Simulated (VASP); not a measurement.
Level of theory: AM05 GGA, VASP's PBE PAW potentials (set 64) (plane waves; VASP).

A VASP calculation is set up with these files.

**INCAR**
```
ALGO = Normal
EDIFF = 1E-7
EDIFFG = -0.01
ENCUT = 520
GGA = AM
IBRION = 2
ISIF = 4
ISMEAR = 0
LASPH = T
LCHARG = F
LMAXMIX = 4
LREAL = F
LWAVE = F
NELM = 100
NSW = 30
PREC = Accurate
SIGMA = 0.05
SYSTEM = PbO2
```

File KPOINTS:
```
Automatic mesh
0
Gamma
5 5 7
0 0 0
```

### POSCAR
```
PbO2
1
    5.0583693125     0.0000000000     0.0000000000
    0.0000000000     5.0583693125     0.0000000000
    0.0000000000     0.0000000000     3.4452775964
Pb O
2 4
Direct
  0.0000000000   0.0000000000   0.0000000000
  0.5000000000   0.5000000000   0.5000000000
  0.3077263562   0.3077263562   0.0000000000
  0.8077263562   0.1922736438   0.5000000000
  0.1922736438   0.8077263562   0.5000000000
  0.6922736438   0.6922736438   1.0000000000
```

POTCAR, in this order: Pb_d O (PBE.64 set). Program: vasp_std.

The run wrote:

OSZICAR:
```
       N       E                     dE             d eps       ncg     rms          rms(c)
DAV:   1     0.675467936694E+03    0.67547E+03   -0.26529E+04  1488   0.202E+03
DAV:   2     0.565471351141E+02   -0.61892E+03   -0.59922E+03  1642   0.539E+02
DAV:   3    -0.337018333494E+02   -0.90249E+02   -0.88023E+02  1931   0.227E+02
DAV:   4    -0.373903525726E+02   -0.36885E+01   -0.36735E+01  1788   0.500E+01
DAV:   5    -0.375452177573E+02   -0.15487E+00   -0.15476E+00  2042   0.953E+00    0.126E+01
DAV:   6    -0.328005307234E+02    0.47447E+01   -0.21675E+01  2303   0.521E+01    0.457E+00
DAV:   7    -0.327808551296E+02    0.19676E-01   -0.15183E+00  1807   0.993E+00    0.272E+00
DAV:   8    -0.327656378699E+02    0.15217E-01   -0.47548E-01  2284   0.628E+00    0.116E+00
DAV:   9    -0.327385330145E+02    0.27105E-01   -0.11752E-01  2452   0.413E+00    0.131E-01
DAV:  10    -0.327404073444E+02   -0.18743E-02   -0.11186E-02  1614   0.659E-01    0.117E-01
DAV:  11    -0.327403506540E+02    0.56690E-04   -0.38656E-04  2377   0.197E-01    0.484E-02
DAV:  12    -0.327403355564E+02    0.15098E-04   -0.86225E-05  1959   0.613E-02    0.117E-02
DAV:  13    -0.327403363429E+02   -0.78654E-06   -0.57173E-06  2219   0.220E-02    0.391E-03
DAV:  14    -0.327403360840E+02    0.25895E-06   -0.30411E-06  2308   0.213E-02    0.250E-03
DAV:  15    -0.327403362475E+02   -0.16351E-06   -0.45120E-07  1734   0.575E-03    0.661E-04
DAV:  16    -0.327403363898E+02   -0.14234E-06   -0.28829E-08  1073   0.162E-03    0.215E-04
DAV:  17    -0.327403364355E+02   -0.45699E-07   -0.24336E-08  1101   0.129E-03
   1 F= -.32740336E+02 E0= -.32740236E+02  d E =-.327403E+02
       N       E                     dE             d eps       ncg     rms          rms(c)
DAV:   1    -0.327513616480E+02   -0.11025E-01   -0.10323E+00  1488   0.748E+00    0.528E-01
DAV:   2    -0.327480133822E+02    0.33483E-02   -0.42713E-02  1929   0.192E+00    0.313E-01
DAV:   3    -0.327444325073E+02    0.35809E-02   -0.50416E-03  2177   0.904E-01    0.511E-02
DAV:   4    -0.327444939807E+02   -0.61473E-04   -0.11908E-03  2010   0.255E-01    0.230E-02
DAV:   5    -0.327444895224E+02    0.44583E-05   -0.50101E-05  1967   0.762E-02    0.523E-03
DAV:   6    -0.327444907646E+02   -0.12422E-05   -0.10412E-05  1902   0.261E-02    0.365E-03
DAV:   7    -0.327444910568E+02   -0.29222E-06   -0.82812E-07  1913   0.105E-02    0.140E-03
DAV:   8    -0.327444911089E+02   -0.52070E-07   -0.22143E-07  1334   0.551E-03
   2 F= -.32744491E+02 E0= -.32744413E+02  d E =-.415467E-02
       N       E                     dE             d eps       ncg     rms          rms(c)
DAV:   1    -0.327531729225E+02   -0.86819E-02   -0.10579E+00  1488   0.757E+00    0.536E-01
DAV:   2    -0.327496778258E+02    0.34951E-02   -0.43701E-02  1929   0.194E+00    0.318E-01
DAV:   3    -0.327459987109E+02    0.36791E-02   -0.51710E-03  2148   0.914E-01    0.527E-02
DAV:   4    -0.327460596910E+02   -0.60980E-04   -0.12278E-03  2026   0.258E-01    0.232E-02
DAV:   5    -0.327460551968E+02    0.44942E-05   -0.53115E-05  1957   0.792E-02    0.526E-03
DAV:   6    -0.327460563355E+02   -0.11388E-05   -0.10852E-05  1925   0.276E-02    0.366E-03
DAV:   7    -0.327460566330E+02   -0.29745E-06   -0.89384E-07  2049   0.108E-02    0.160E-03
DAV:   8    -0.327460566923E+02   -0.59323E-07   -0.27279E-07  1415   0.592E-03
   3 F= -.32746057E+02 E0= -.32745993E+02  d E =-.572026E-02
       N       E                     dE             d eps       ncg     rms          rms(c)
DAV:   1    -0.327460873181E+02   -0.30685E-04   -0.36575E-03  1510   0.445E-01    0.318E-02
DAV:   2    -0.327460749721E+02    0.12346E-04   -0.15085E-04  1922   0.115E-01    0.188E-02
DAV:   3    -0.327460621482E+02    0.12824E-04   -0.17615E-05  2191   0.544E-02    0.314E-03
DAV:   4    -0.327460623266E+02   -0.17832E-06   -0.42633E-06  2041   0.150E-02    0.137E-03
DAV:   5    -0.327460622949E+02    0.31705E-07   -0.17468E-07  1154   0.498E-03
   4 F= -.32746062E+02 E0= -.32746000E+02  d E =-.572586E-02
       N       E                     dE             d eps       ncg     rms          rms(c)
DAV:   1    -0.327463109216E+02   -0.24859E-03   -0.50575E-02  1496   0.159E+00    0.926E-02
DAV:   2    -0.327462696645E+02    0.41257E-04   -0.12866E-03  2303   0.345E-01    0.540E-02
DAV:   3    -0.327462016957E+02    0.67969E-04   -0.66222E-05  2280   0.972E-02    0.115E-02
DAV:   4    -0.327461995128E+02    0.21829E-05   -0.13163E-05  2304   0.314E-02    0.239E-03
DAV:   5    -0.327461995940E+02   -0.81210E-07   -0.36384E-07  1406   0.590E-03
   5 F= -.32746200E+02 E0= -.32746136E+02  d E =-.137299E-03
```

File OUTCAR:
```
------------------------ aborting loop because EDIFF is reached ----------------------------------------
  FORCE on cell =-STRESS in cart. coord.  units (eV):
  Direction    XX          YY          ZZ          XY          YZ          ZX
  --------------------------------------------------------------------------------------
  Total       -1.7092099     -1.7092099     -1.7343522      0.0000000      0.0000000      0.0000000
  in kB      -31.0642367    -31.0642367    -31.5211891      0.0000000      0.0000000      0.0000000
  external PRESSURE =     -31.2165542 kB  Pullay stress =       0.0000000 kB
  volume of cell :       88.15
      direct lattice vectors                 reciprocal lattice vectors
     5.085118899  0.000000000  0.000000000     0.196652236 -0.000000000  0.000000000
     0.000000000  5.085118899  0.000000000    -0.000000000  0.196652236  0.000000000
     0.000000000  0.000000000  3.409126090     0.000000000  0.000000000  0.293330306
 POSITION                                       TOTAL-FORCE (eV/Angst)
 -----------------------------------------------------------------------------------
      0.00000      0.00000      0.00000        -0.000000      0.000000     -0.000000
      2.54256      2.54256      1.70456        -0.000000      0.000000     -0.000000
      1.56956      1.56956      0.00000        -0.005322     -0.005322     -0.000000
      4.11212      0.97300      1.70456        -0.005322      0.005322      0.000000
      0.97300      4.11212      1.70456         0.005322     -0.005322     -0.000000
      3.51556      3.51556      0.00000         0.005322      0.005322      0.000000
 -----------------------------------------------------------------------------------
    total drift:                                0.000000     -0.000000     -0.000000
  FREE ENERGIE OF THE ION-ELECTRON SYSTEM (eV)
  ---------------------------------------------------
  free  energy   TOTEN  =       -32.7461995940 eV

  energy  without entropy=      -32.7460731129  energy(sigma->0) =      -32.74613635

 reached required accuracy - stopping structural energy minimisation
```
(Selected blocks of OUTCAR.)

File CONTCAR:
```
PbO2
   1.00000000000000
     5.0851188988933282    0.0000000000000000    0.0000000000000000
     0.0000000000000000    5.0851188988933282    0.0000000000000000
     0.0000000000000000    0.0000000000000000    3.4091260901979270
  Pb              O
     2     4
Direct
     0.0000000000000000    0.0000000000000000    0.0000000000000000
     0.5000000000000000    0.5000000000000000    0.5000000000000000
     0.3086574042092369    0.3086574042092369    0.0000000000000000
     0.8086574042092369    0.1913425957907631    0.5000000000000000
     0.1913425957907631    0.8086574042092369    0.5000000000000000
     0.6913425957907631    0.6913425957907631    0.0000000000000000
```

### OUTCAR
```
 val. band max:        3.7339854001   @ k =   0.0000   0.0000   0.1429

 cond. band min:       3.8545489425   @ k =   0.0000   0.0000   0.0000


 Fermi energy:         3.7990580662

 k-point     1 :       0.0000    0.0000    0.0000
  band No.  band energies     occupation
      1     -14.2363      2.00000
      2     -14.1901      2.00000
      3     -12.5360      2.00000
      4     -12.5360      2.00000
      5     -11.7532      2.00000
      6     -11.6109      2.00000
      7     -11.5796      2.00000
      8     -11.5796      2.00000
      9     -11.4157      2.00000
     10     -11.3321      2.00000
     11     -11.2929      2.00000
     12     -11.2583      2.00000
     13     -11.2583      2.00000
     14      -9.2860      2.00000
     15      -4.2529      2.00000
     16       0.5239      2.00000
     17       0.5239      2.00000
     18       0.5432      2.00000
     19       1.4006      2.00000
     20       1.8120      2.00000
     21       1.9750      2.00000
     22       3.0765      2.00000
     23       3.1323      2.00000
     24       3.1323      2.00000
     25       3.1790      2.00000
     26       3.1790      2.00000
     27       3.8545      0.11653
     28       7.6821      0.00000
     29       9.5292      0.00000
     30       9.5292      0.00000
     31      13.2935      0.00000

 k-point     2 :       0.2000    0.0000    0.0000
  band No.  band energies     occupation
      1     -14.1500      2.00000
      2     -14.1319      2.00000
      3     -12.8551      2.00000
      4     -12.7287      2.00000
      5     -11.5758      2.00000
      6     -11.5755      2.00000
      7     -11.5566      2.00000
      8     -11.4776      2.00000
      9     -11.4014      2.00000
     10     -11.3029      2.00000
     11     -11.2633      2.00000
     12     -11.2630      2.00000
     13     -11.1789      2.00000
     14      -9.4313      2.00000
     15      -4.0079      2.00000
     16      -0.6411      2.00000
     17       0.6697      2.00000
...
```

Unless said otherwise, spin-orbit coupling is left out, though it shifts the bands of the heavy elements here.

The compound is PbO2 in the rutile structure. This cell is one point of a volume scan, at 1.03 of the reference volume. The band edges are taken only at the points of the 5 × 5 × 7 mesh, so the small gap between them doesn't show that the crystal is gapped: the bands may touch or overlap between these points. Symmetry was kept, so distortions that lower it aren't found.
